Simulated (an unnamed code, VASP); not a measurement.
# Si14H5F: VASP beside the unnamed code, part 2 of 2

Aim: how closely do two programs agree when they are given the same cell, functional and k mesh? Of the first pair: The structure shown is the start of the unnamed-code relaxation below; VASP solves that cell, so the two are compared at the walk's first step.

VASP 6.6.1 and the unnamed code.

So far: Starting point; the unnamed code: relaxation, PBE.

## (3) VASP: single point, PBE, start cell, pair 1

Level of this step: PBE; plane waves and PAW (Si, H, F) (VASP).

The same cell, functional, mesh and smearing now go to VASP, with its own data sets.

Lines of VASP's logs that name or quote its potential files are left out.

The input, INCAR:

```
SYSTEM = Si14H5F
PREC = Accurate
ENCUT = 520
EDIFF = 1E-06
NELM = 120
ISMEAR = 0
SIGMA = 0.03
LREAL = .FALSE.
ALGO = Normal
GGA = PE
NBANDS = 54
LORBIT = 11
LWAVE = .FALSE.
LCHARG = .FALSE.
ISIF = 2
LDIPOL = .TRUE.
IDIPOL = 3
DIPOL = 0.5 0.5 0.465
LVHAR = .TRUE.
LASPH = .TRUE.
GGA_COMPAT = .FALSE.
EFERMI = MIDGAP
NELMDL = -8
KPAR = 4
```

The input, POSCAR:

```
Si14H5F
1.0
    7.7354058354      0.0000000000      0.0000000000
    0.0000000000      3.8677029177      0.0000000000
    0.0000000000      0.0000000000     25.6278963474
Si H F
14 5 1
Direct
    0.0000000000      0.9999998814      0.3275540016
    0.5000000106      0.9999998814      0.3275540016
    0.2499999407      0.9999998814      0.3809119901
    0.7499999513      0.9999998814      0.3809119901
    0.2499999407      0.4999998814      0.4342690032
    0.7499999513      0.4999998814      0.4342690032
    0.0000000000      0.4999998814      0.4876269917
    0.5000000106      0.4999998814      0.4876269917
    0.0000000000      0.9999998814      0.5409840048
    0.5000000106      0.9999998814      0.5409840048
    0.2499999407      0.9999998814      0.5943419933
    0.7499999513      0.9999998814      0.5943419933
    0.3461749851      0.4999998814      0.6418250167
    0.6538250362      0.4999998814      0.6418250167
    0.0000000000      0.3170428355      0.2937109975
    0.0000000000      0.6829569272      0.2937109975
    0.5000000106      0.3170428355      0.2937109975
    0.5000000106      0.6829569272      0.2937109975
    0.2852129606      0.4999998814      0.6955449936
    0.7269790519      0.4999998814      0.7062889889
```

The input, KPOINTS:

```
Automatic mesh
0
Gamma
4 8 1
0 0 0
```

The projector-augmented-wave data sets are Si, H and F (PBE family, release 64).

Command:

```sh
> mpirun -np 4 vasp_std
```

Numbers of over 12 decimals in the logs are rounded to 6 here.

The log of the run:

```text
[banner, memory and clock lines left out]
running    4 mpi-ranks, on    1 nodes
 distrk:  each k-point on    1 cores,    4 groups
 distr:  one band on    1 cores,    1 groups

 POSCAR found type information on POSCAR SiH F
 POSCAR found :  3 types and      20 ions
|                                                                             |
|               ----> ADVICE to this user running VASP <----                  |
|                                                                             |
|     You have a (more or less) 'large supercell' and for larger cells it     |
|     might be more efficient to use real-space projection operators.         |
|     Therefore, try LREAL= Auto in the INCAR file.                           |
|     Mind: For very accurate calculation, you might also keep the            |
|     reciprocal projection scheme (i.e. LREAL=.FALSE.).                      |
|                                                                             |

 LDA part: xc-table for (Slater+PW92), standard interpolation
 POSCAR, INCAR and KPOINTS ok, starting setup
 FFT: planning ... GRIDC
 FFT: planning ... GRID_SOFT
 FFT: planning ... GRID
 WAVECAR not read
 entering main loop
       N       E                     dE             d eps       ncg     rms          rms(c)
DAV:   1     0.335357445569E+03    0.33536E+03   -0.22667E+04  1620   0.936E+02
DAV:   2    -0.556740547685E+02   -0.39103E+03   -0.37436E+03  2268   0.179E+02
DAV:   3    -0.984687732106E+02   -0.42795E+02   -0.42197E+02  1906   0.597E+01
DAV:   4    -0.998539160075E+02   -0.13851E+01   -0.13810E+01  2144   0.125E+01
DAV:   5    -0.999124420304E+02   -0.58526E-01   -0.58506E-01  2296   0.253E+00
DAV:   6    -0.999144630356E+02   -0.20210E-02   -0.20207E-02  2344   0.421E-01
DAV:   7    -0.999145626887E+02   -0.99653E-04   -0.99646E-04  2296   0.870E-02
DAV:   8    -0.999145669014E+02   -0.42127E-05   -0.42124E-05  2272   0.150E-02    0.155E+01
DAV:   9    -0.973254758626E+02    0.25891E+01   -0.36098E+00  1936   0.906E+00    0.924E+00
DAV:  10    -0.965596760444E+02    0.76580E+00   -0.24893E+00  1962   0.531E+00    0.239E+00
DAV:  11    -0.965342628300E+02    0.25413E-01   -0.36301E-01  2040   0.259E+00    0.844E-01
DAV:  12    -0.965310303414E+02    0.32325E-02   -0.46592E-02  2072   0.111E+00    0.378E-01
DAV:  13    -0.965322514271E+02   -0.12211E-02   -0.17601E-02  2122   0.494E-01    0.202E-01
DAV:  14    -0.965323523571E+02   -0.10093E-03   -0.52711E-03  2160   0.362E-01    0.124E-01
[...]
DAV:  22    -0.965338812191E+02   -0.11432E-03   -0.75524E-06  1930   0.946E-03    0.349E-03
DAV:  23    -0.965339652508E+02   -0.84032E-04   -0.83494E-06  1884   0.819E-03    0.269E-03
DAV:  24    -0.965339909698E+02   -0.25719E-04   -0.12202E-06  1660   0.350E-03    0.195E-03
DAV:  25    -0.965340045321E+02   -0.13562E-04   -0.82234E-07  1546   0.410E-03    0.691E-04
DAV:  26    -0.965340112312E+02   -0.66991E-05   -0.38892E-07  1516   0.200E-03    0.553E-04
DAV:  27    -0.965340149529E+02   -0.37217E-05   -0.93297E-08  1446   0.886E-04    0.332E-04
DAV:  28    -0.965340170903E+02   -0.21374E-05   -0.82936E-08  1482   0.777E-04    0.157E-04
DAV:  29    -0.965340177427E+02   -0.65239E-06   -0.13177E-08  1318   0.506E-04
   1 F= -.96534018E+02 E0= -.96534018E+02  d E =-.365645-158
```

OUTCAR, selected parts (step 3):

```text
ion  position               nearest neighbor table
   1  0.000  1.000  0.328-  15 1.50  16 1.50   3 2.37   4 2.37
   2  0.500  1.000  0.328-  17 1.50  18 1.50   4 2.37   3 2.37
   3  0.250  1.000  0.381-   5 2.37   5 2.37   1 2.37   2 2.37
   4  0.750  1.000  0.381-   6 2.37   6 2.37   2 2.37   1 2.37
   5  0.250  0.500  0.434-   3 2.37   3 2.37   7 2.37   8 2.37
   6  0.750  0.500  0.434-   4 2.37   4 2.37   8 2.37   7 2.37
   7  0.000  0.500  0.488-   9 2.37   9 2.37   5 2.37   6 2.37
   8  0.500  0.500  0.488-  10 2.37  10 2.37   6 2.37   5 2.37
   9  0.000  1.000  0.541-   7 2.37   7 2.37  11 2.37  12 2.37
  10  0.500  1.000  0.541-   8 2.37   8 2.37  12 2.37  11 2.37
  11  0.250  1.000  0.594-   9 2.37  10 2.37  13 2.40  13 2.40
  12  0.750  1.000  0.594-  10 2.37   9 2.37  14 2.40  14 2.40
  13  0.346  0.500  0.642-  19 1.46  14 2.38  11 2.40  11 2.40
  14  0.654  0.500  0.642-  20 1.75  13 2.38  12 2.40  12 2.40
  15  0.000  0.317  0.294-   1 1.50
  16  0.000  0.683  0.294-   1 1.50
  17  0.500  0.317  0.294-   2 1.50
  18  0.500  0.683  0.294-   2 1.50
  19  0.285  0.500  0.696-  13 1.46
  20  0.727  0.500  0.706-  14 1.75

  LATTYP: Found a simple orthorhombic cell.
 ALAT       =     3.8677029177
 B/A-ratio  =     2.0000000000
 C/A-ratio  =     6.6261284521

 Subroutine GETGRP returns: Found  2 space group operations
 (whereof  2 operations were pure point group operations)

The static configuration has the point symmetry C_1h.

 Found     15 irreducible k-points:

   k-points           NKPTS =     15   k-points in BZ     NKDIM =     15   number of bands    NBANDS=     54

   dimension x,y,z NGX =    60 NGY =   30 NGZ =  192
   dimension x,y,z NGXF=   120 NGYF=   60 NGZF=  384

   ENCUT  =  520.0 eV  38.22 Ry    6.18 a.u.  14.38  7.19 47.65*2*pi/ulx,y,z

   NELECT =      68.0000    total number of electrons

 k-points in reciprocal lattice and weights: Automatic mesh
   0.00000000  0.00000000  0.00000000       0.031
   0.25000000  0.00000000  0.00000000       0.062
   0.50000000  0.00000000  0.00000000       0.031
   0.00000000  0.12500000  0.00000000       0.062
   0.25000000  0.12500000  0.00000000       0.125
   0.50000000  0.12500000  0.00000000       0.062
   0.00000000  0.25000000  0.00000000       0.062
   0.25000000  0.25000000  0.00000000       0.125
   0.50000000  0.25000000  0.00000000       0.062
[...]
0.25000000  0.50000000  0.00000000       0.062
   0.50000000  0.50000000  0.00000000       0.031

 dipolmoment           0.000000      0.000000      0.234826 electrons x Angstroem

 average (electrostatic) potential at core
       1 -89.6929       2 -89.7597       3 -89.9375       4 -89.9281       5 -90.0362
       6 -90.0166       7 -90.1681       8 -89.8628       9 -90.3053      10 -89.8334
      11 -89.9500      12 -89.9531      13 -89.9153      14 -90.7157      15 -37.6327
      16 -37.6327      17 -37.6937      18 -37.6937      19 -37.4714      20 -80.6550

 E-fermi :  -0.7038

 k-point     1 :       0.0000    0.0000    0.0000
  band No.  band energies     occupation
    ...
     30      -2.1151      2.00000
     31      -1.8462      2.00000
     32      -1.5357      2.00000
     33      -1.5318      2.00000
     34      -1.2974      2.00000
     35      -0.1362      0.00000
     36       0.0684      0.00000
     37       0.4974      0.00000
     38       0.9601      0.00000
     39       0.9840      0.00000
    ...

 k-point     2 :       0.2500    0.0000    0.0000
  band No.  band energies     occupation
    ...
     30      -2.1109      2.00000
     31      -1.9430      2.00000
     32      -1.7993      2.00000
     33      -1.4522      2.00000
     34      -1.2804      2.00000
     35       0.0450      0.00000
     36       0.5949      0.00000
     37       0.8970      0.00000
     38       1.1324      0.00000
     39       1.1679      0.00000
    ...

 k-point     3 :       0.5000    0.0000    0.0000
  band No.  band energies     occupation
    ...
     30      -2.2279      2.00000
     31      -1.9968      2.00000
     32      -1.9369      2.00000
     33      -1.3534      2.00000
     34      -1.2714      2.00000
     35       0.1948      0.00000
     36       0.6067      0.00000
     37       0.9571      0.00000
     38       1.0317      0.00000
     39       1.4678      0.00000
    ...

  Total       -2.2474300      4.4386286     -3.8361605      0.0000000      0.0000000     -1.9082679
  in kB       -4.6962109      9.2749211     -8.0160088      0.0000000      0.0000000     -3.9875006
  external PRESSURE =      -1.1457662 kB  Pullay stress =       0.0000000 kB

  energy-cutoff  :      520.00
  volume of cell :      766.74
      direct lattice vectors                 reciprocal lattice vectors
     7.735405835  0.000000000  0.000000000     0.129275699  0.000000000  0.000000000
     0.000000000  3.867702918  0.000000000     0.000000000  0.258551399  0.000000000
     0.000000000  0.000000000 25.627896347     0.000000000  0.000000000  0.039019980

 POSITION                                       TOTAL-FORCE (eV/Angst)
 -----------------------------------------------------------------------------------
      0.00000      3.86770      8.39452        -0.006813      0.000000      0.114170
      3.86770      3.86770      8.39452         0.002586      0.000000      0.156328
      1.93385      3.86770      9.76197        -0.092973      0.000000     -0.123666
      5.80155      3.86770      9.76197         0.107274      0.000000     -0.119537
      1.93385      1.93385     11.12940         0.119845      0.000000     -0.003153
      5.80155      1.93385     11.12940        -0.127616      0.000000     -0.013923
      0.00000      1.93385     12.49685        -0.006661      0.000000      0.003238
      3.86770      1.93385     12.49685         0.075791      0.000000     -0.066734
      0.00000      3.86770     13.86428         0.018235      0.000000      0.327977
      3.86770      3.86770     13.86428        -0.114343      0.000000     -0.576761
      1.93385      3.86770     15.23173         0.891630      0.000000      0.381437
      5.80155      3.86770     15.23173        -0.662595      0.000000      0.495737
      2.67780      1.93385     16.44863        -0.553111      0.000000     -0.865390
      5.05760      1.93385     16.44863         1.316722      0.000000      1.637946
      0.00000      1.22623      7.52720         0.003175     -0.590954      0.009955
      0.00000      2.64147      7.52720         0.003175      0.590954      0.009955
      3.86770      1.22623      7.52720        -0.000781     -0.587932      0.020129
      3.86770      2.64147      7.52720        -0.000781      0.587932      0.020129
      2.20624      1.93385     17.82536        -0.233604      0.000000      0.754664
      5.62348      1.93385     18.10070        -0.739155      0.000000     -2.162499
 -----------------------------------------------------------------------------------
    total drift:                               -0.000162      0.001353      0.000589

  FREE ENERGIE OF THE ION-ELECTRON SYSTEM (eV)
  ---------------------------------------------------
  free  energy   TOTEN  =       -96.5340177427 eV

  energy  without entropy=      -96.5340177427  energy(sigma->0) =      -96.53401774

 vacuum level on the upper side and lower side of the slab         4.995         3.575

 total charge
# of ion       s       p       d       tot
------------------------------------------
    1        0.748   0.986   0.000   1.734
    2        0.748   0.985   0.000   1.733
    3        0.746   0.941   0.000   1.687
    4        0.746   0.941   0.000   1.687
    5        0.749   0.927   0.000   1.676
    6        0.749   0.928   0.000   1.677
    7        0.750   0.926   0.000   1.676
    8        0.751   0.929   0.000   1.680
    9        0.749   0.916   0.000   1.665
   10        0.753   0.927   0.000   1.680
   11        0.749   0.921   0.000   1.670
   12        0.754   0.926   0.000   1.680
   13        0.744   0.950   0.000   1.694
   14        0.739   0.825   0.000   1.564
   15        0.565   0.018   0.000   0.584
   16        0.565   0.018   0.000   0.584
   17        0.565   0.018   0.000   0.583
   18        0.565   0.018   0.000   0.583
   19        0.574   0.016   0.000   0.590
   20        1.745   4.318   0.000   6.062
--------------------------------------------------
tot         15.054  17.434   0.000  32.487

[... 3 further parts left out ...]
```

The run ends at a pressure of -0.11 GPa, with forces up to 2.3 eV/Å.

## (4) Differences

Known differences besides the potentials themselves: the unnamed code cuts the interaction across the vacuum, VASP repeats the sheet with a dipole correction (LDIPOL); the cutoff is 420 eV in the unnamed code and 520 eV in VASP. Total energies have different zeros and are not compared.

Forces on 7 of the 20 atoms, those with the largest forces and the largest differences (eV/Å; atoms numbered as in POSCAR):

```csv
atom,"unnamed code x, y, z","VASP x, y, z"
Si11,"0.887, 0.000, 0.384","0.892, 0.000, 0.381"
Si12,"-0.659, 0.000, 0.497","-0.663, 0.000, 0.496"
Si13,"-0.549, 0.000, -0.874","-0.553, 0.000, -0.865"
Si14,"1.355, 0.000, 1.753","1.317, 0.000, 1.638"
H16,"0.003, 0.584, 0.005","0.003, 0.591, 0.010"
H19,"-0.237, 0.000, 0.762","-0.234, 0.000, 0.755"
F20,"-0.777, 0.000, -2.273","-0.739, 0.000, -2.162"
```

The forces differ by 22 meV/Å r.m.s., which is 4.4 % of the r.m.s. force of 0.499 eV/Å (both taken over all components). Where the cell holds vacuum, a pressure given here is an average over it and none of the material.

## (5) the unnamed code: relaxation, PBE

This run makes the geometry at which the two programs are then compared.

The structure compared here is the end of the unnamed-code relaxation.

This is the run of step 2 again, met here at its other cell.

## (6) VASP: single point, PBE, relaxed atoms in a fixed cell, pair 2

The same cell, functional, mesh and smearing now go to VASP, with its own data sets.

INCAR: that of step 3 with these lines changed.

```diff
@@ -17,3 +17,3 @@
 IDIPOL = 3
-DIPOL = 0.5 0.5 0.465
+DIPOL = 0.5 0.5 0.267
 LVHAR = .TRUE.
```

The input, POSCAR:

```
Si14H5F
1.0
    7.7354058354      0.0000000000      0.0000000000
    0.0000000000      3.8677029177      0.0000000000
    0.0000000000      0.0000000000     44.9470124384
Si H F
14 5 1
Direct
    0.0000000000      0.0000000000      0.1867648038
    0.5000000000      0.0000000000      0.1867648038
    0.2500000000      0.0000000000      0.2171884787
    0.7500000000      0.0000000000      0.2171884787
    0.2461629876      0.5000000000      0.2475141476
    0.7540511690      0.5000000000      0.2475150694
    0.0000100798      0.5000000000      0.2796093796
    0.5001347248      0.5000000000      0.2761265130
    0.9995870931      0.0000000000      0.3108569203
    0.4982038330      0.0000000000      0.3056665847
    0.2619131810      0.0000000000      0.3389265180
    0.7365158491      0.0000000000      0.3387243996
    0.3398469112      0.5000000000      0.3660845847
    0.6528459420      0.5000000000      0.3654995567
    0.0000000000      0.3170430000      0.1674681955
    0.0000000000      0.6829570000      0.1674681955
    0.5000000000      0.3170430000      0.1674681955
    0.5000000000      0.6829570000      0.1674681955
    0.2742202350      0.5000000000      0.3974907834
    0.7288663714      0.5000000000      0.3992908086
```

KPOINTS is that of step 3.

Command:

```sh
> mpirun -np 4 vasp_std
```

The log of the run:

```text
[banner, memory and clock lines left out]
running    4 mpi-ranks, on    1 nodes
[...]
[... a notice as in an earlier step ...]

 LDA part: xc-table for (Slater+PW92), standard interpolation
 POSCAR, INCAR and KPOINTS ok, starting setup
[...]
entering main loop
       N       E                     dE             d eps       ncg     rms          rms(c)
DAV:   1     0.422494429953E+03    0.42249E+03   -0.20077E+04  1668   0.860E+02
DAV:   2    -0.320987139425E+02   -0.45459E+03   -0.43122E+03  2380   0.173E+02
DAV:   3    -0.975507985590E+02   -0.65452E+02   -0.64741E+02  1958   0.677E+01
DAV:   4    -0.100047208386E+03   -0.24964E+01   -0.24884E+01  2068   0.156E+01
[...]
DAV:  29    -0.968391847440E+02   -0.25635E-05   -0.27236E-08  1434   0.527E-04    0.147E-04
DAV:  30    -0.968391858230E+02   -0.10790E-05   -0.53156E-09  1416   0.288E-04    0.757E-05
DAV:  31    -0.968391863426E+02   -0.51960E-06   -0.15597E-10  1280   0.310E-04
   1 F= -.96839186E+02 E0= -.96839186E+02  d E =-.638711-154
```

OUTCAR, selected parts (step 6):

```text
  Total       -1.9418236      5.5671918     -0.4143873      0.0000000      0.0000000      0.1049113
  in kB       -2.3135735      6.6329959     -0.4937192      0.0000000      0.0000000      0.1249959
  external PRESSURE =       1.2752344 kB  Pullay stress =       0.0000000 kB

 POSITION                                       TOTAL-FORCE (eV/Angst)
 -----------------------------------------------------------------------------------
      0.00000      0.00000      8.39452         0.001730      0.000000      0.082098
      3.86770      0.00000      8.39452        -0.001788      0.000000      0.176508
      1.93385      0.00000      9.76197        -0.215236      0.000000     -0.158277
      5.80155      0.00000      9.76197         0.214124      0.000000     -0.153868
      1.90417      1.93385     11.12502         0.001954      0.000000     -0.000281
      5.83289      1.93385     11.12506        -0.002206      0.000000     -0.000291
      0.00008      1.93385     12.56761        -0.000210      0.000000     -0.000979
      3.86875      1.93385     12.41106         0.001008      0.000000      0.001165
      7.73221      0.00000     13.97209         0.000839      0.000000      0.000551
      3.85381      0.00000     13.73880        -0.001201      0.000000     -0.000690
      2.02600      0.00000     15.23373         0.003852      0.000000     -0.001427
      5.69725      0.00000     15.22465        -0.002374      0.000000     -0.002581
      2.62885      1.93385     16.45441        -0.004752      0.000000      0.005356
      5.05003      1.93385     16.42811        -0.067005      0.000000     -0.175056
[...]
-----------------------------------------------------------------------------------
    total drift:                                0.000060     -0.000000      0.000909

  FREE ENERGIE OF THE ION-ELECTRON SYSTEM (eV)
  ---------------------------------------------------
  free  energy   TOTEN  =       -96.8391863426 eV

  energy  without entropy=      -96.8391863426  energy(sigma->0) =      -96.83918634

[... 1 part as in an earlier step ...]

[... 2 further parts left out ...]
[key lines of the parts left out:]
E-fermi :  -2.4234
```

The run ends at a pressure of 0.13 GPa, with forces up to 0.59 eV/Å.

## (7) Side by side

Both answers:

```csv
quantity,unnamed code,VASP,difference
gap on the k mesh (eV),1.120,1.120,0.000
```

Forces on 8 of the 20 atoms, those with the largest forces and the largest differences (eV/Å; atoms numbered as in POSCAR):

```csv
atom,"unnamed code x, y, z","VASP x, y, z"
Si3,"-0.214, 0.000, -0.158","-0.215, 0.000, -0.158"
Si4,"0.213, 0.000, -0.154","0.214, 0.000, -0.154"
Si14,"0.000, 0.000, 0.001","-0.067, 0.000, -0.175"
H15,"0.000, -0.586, 0.000","0.000, -0.594, 0.005"
H16,"0.000, 0.586, 0.000","0.000, 0.594, 0.005"
H17,"0.000, -0.578, 0.020","0.000, -0.586, 0.025"
H18,"0.000, 0.578, 0.020","0.000, 0.586, 0.025"
F20,"0.000, 0.000, 0.000","0.067, 0.000, 0.174"
```

The forces differ by 34 meV/Å r.m.s., which is 20.8 % of the r.m.s. force of 0.165 eV/Å (both taken over all components). A gap on the mesh is an upper bound, since the band edges may lie between its points. Where the cell holds vacuum, a pressure given here is an average over it and none of the material.

## (8) Results

| Quantity | Value |
| --- | --- |
| r.m.s. force difference (single point, PBE, start cell, pair 1) | 4.4 % of the r.m.s. force |
| r.m.s. force difference (single point, PBE, relaxed atoms in a fixed cell, pair 2) | 34 meV/Å |

**Reading.** The r.m.s. force difference is 34 meV/Å (single point, PBE, relaxed atoms in a fixed cell, pair 2), beyond the 12 meV/Å picked in this series as the mark of a large difference. What causes the difference of the single point, PBE, start cell, pair 1 pair stays open here. What causes the difference of the single point, PBE, relaxed atoms in a fixed cell, pair 2 pair stays open here. Such differences can come from data sets, numerical settings and the points named under the comparisons, not from the functional's error against experiment.

[Lines on the potential files, build, host, timing and source positions are cut from VASP's logs without a mark.]

[Logs are printed without paths, hosts, clocks, repeated set-up lines and the standing remarks that a program may print on its own settings, such as how far it seeks lower states.]

[Hosts, paths, dates, database ids (printed as entryN), source tags and the programs' standing remarks are cut or masked in the printed files.]

[VASP runs that did not converge can be left out without a line of their own.]
